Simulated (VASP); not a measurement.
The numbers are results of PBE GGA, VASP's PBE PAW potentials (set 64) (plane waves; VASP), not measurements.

VASP input:

**INCAR**
```
SYSTEM = Ba
PREC = Accurate
ENCUT = 400
EDIFF = 1E-6
NELM = 100
ALGO = Normal
LREAL = .FALSE.
LASPH = .TRUE.
ISMEAR = 1
SIGMA = 0.1
GGA = PE
LMAXMIX = 4
LWAVE = .FALSE.
LCHARG = .FALSE.
ISIF = 2
```

File POSCAR:
```
Ba
2.5743940
 -1.0000000000   0.9638730513   0.9834430938
  1.0000000000  -0.9638730513   0.9834430938
  1.0000000000   0.9638730513  -0.9834430938
Ba
1
Cartesian
  0.0000000000   0.0000000000   0.0000000000
```

File KPOINTS:
```
Automatic mesh
0
Gamma
9 9 9
0 0 0
```

POTCAR, in this order: Ba_sv (PBE.64 set). Program: vasp_std.

Output

OSZICAR:
```
       N       E                     dE             d eps       ncg     rms          rms(c)
DAV:   1     0.505491434519E+02    0.50549E+02   -0.37285E+03  2250   0.738E+02
DAV:   2     0.166645209502E+00   -0.50382E+02   -0.49633E+02  2623   0.141E+02
DAV:   3    -0.186682006830E+01   -0.20335E+01   -0.20223E+01  2972   0.317E+01
DAV:   4    -0.190477792189E+01   -0.37958E-01   -0.37874E-01  3506   0.379E+00
DAV:   5    -0.190502774982E+01   -0.24983E-03   -0.24904E-03  3270   0.225E-01    0.158E+00
DAV:   6    -0.190511845433E+01   -0.90705E-04   -0.25456E-03  3081   0.591E-01    0.945E-01
DAV:   7    -0.190582495473E+01   -0.70650E-03   -0.60552E-03  2493   0.958E-01    0.420E-02
DAV:   8    -0.190599559074E+01   -0.17064E-03   -0.34257E-04  3638   0.121E-01    0.277E-02
DAV:   9    -0.190600370887E+01   -0.81181E-05   -0.76282E-06  3004   0.292E-02    0.807E-03
DAV:  10    -0.190600598159E+01   -0.22727E-05   -0.57491E-06  2932   0.178E-02    0.161E-03
DAV:  11    -0.190600599469E+01   -0.13108E-07   -0.36590E-07  1511   0.650E-03
   1 F= -.19060060E+01 E0= -.19056240E+01  d E =-.114604E-02
```

### OUTCAR
```
------------------------ aborting loop because EDIFF is reached ----------------------------------------
  FORCE on cell =-STRESS in cart. coord.  units (eV):
  Direction    XX          YY          ZZ          XY          YZ          ZX
  --------------------------------------------------------------------------------------
  Total       -0.0721874     -0.0253494     -0.0575504      0.0000000      0.0000000      0.0000000
  in kB       -1.7877946     -0.6278034     -1.4252941      0.0000000      0.0000000      0.0000000
  external PRESSURE =      -1.2802974 kB  Pullay stress =       0.0000000 kB
  volume of cell :       64.69
      direct lattice vectors                 reciprocal lattice vectors
    -2.574394000  2.481389000  2.531770000     0.000000000  0.201500047  0.197490293
     2.574394000 -2.481389000  2.531770000     0.194220465  0.000000000  0.197490293
     2.574394000  2.481389000 -2.531770000     0.194220465  0.201500047  0.000000000
 POSITION                                       TOTAL-FORCE (eV/Angst)
 -----------------------------------------------------------------------------------
      0.00000      0.00000      0.00000         0.000000      0.000000     -0.000000
 -----------------------------------------------------------------------------------
    total drift:                               -0.000000     -0.000000      0.000000
  FREE ENERGIE OF THE ION-ELECTRON SYSTEM (eV)
  ---------------------------------------------------
  free  energy   TOTEN  =        -1.9060059947 eV

  energy  without entropy=       -1.9048599583  energy(sigma->0) =       -1.90562398
```
(Selected blocks of OUTCAR.)

File OUTCAR:
```
 val. band max:        1.5819472511   @ k =  -0.3333  -0.4444   0.1111

 cond. band min:       1.5994046125   @ k =  -0.3333  -0.4444   0.2222


 Fermi energy:         1.5886615303

 k-point     1 :       0.0000    0.0000    0.0000
  band No.  band energies     occupation
      1     -27.3723      2.00000
      2     -12.3356      2.00000
      3     -12.3355      2.00000
      4     -12.3355      2.00000
      5      -1.1776      2.00000
      6       3.2525     -0.00000
      7       3.3723     -0.00000
      8       3.4656     -0.00000
      9       4.5854      0.00000

 k-point     2 :       0.1111    0.0000    0.0000
  band No.  band energies     occupation
      1     -27.3678      2.00000
      2     -12.3880      2.00000
      3     -12.3525      2.00000
      4     -12.3366      2.00000
      5      -0.9517      2.00000
      6       3.1184     -0.00000
      7       3.3340     -0.00000
      8       3.5474     -0.00000
      9       4.5402      0.00000

 k-point     3 :       0.2222    0.0000    0.0000
  band No.  band energies     occupation
      1     -27.3562      2.00000
      2     -12.5165      2.00000
      3     -12.3950      2.00000
      4     -12.3393      2.00000
      5      -0.3531      2.00000
      6       2.7311     -0.00000
      7       2.8600     -0.00000
      8       4.2095      0.00000
      9       4.5575      0.00000

 k-point     4 :       0.3333    0.0000    0.0000
  band No.  band energies     occupation
      1     -27.3430      2.00000
      2     -12.6561      2.00000
      3     -12.4426      2.00000
      4     -12.3425      2.00000
      5       0.3358      2.00000
      6       2.3748     -0.00000
      7       2.5244     -0.00000
      8       4.7791      0.00000
      9       4.9401      0.00000

 k-point     5 :       0.4444    0.0000    0.0000
  band No.  band energies     occupation
      1     -27.3343      2.00000
      2     -12.7438      2.00000
      3     -12.4731      2.00000
...
```

Unless said otherwise, spin-orbit coupling is left out, though it shifts the bands of the heavy elements here.

The compound is Ba in the bcc structure. The cell was not relaxed at this level, and the lattice is strained to body-centred orthorhombic.
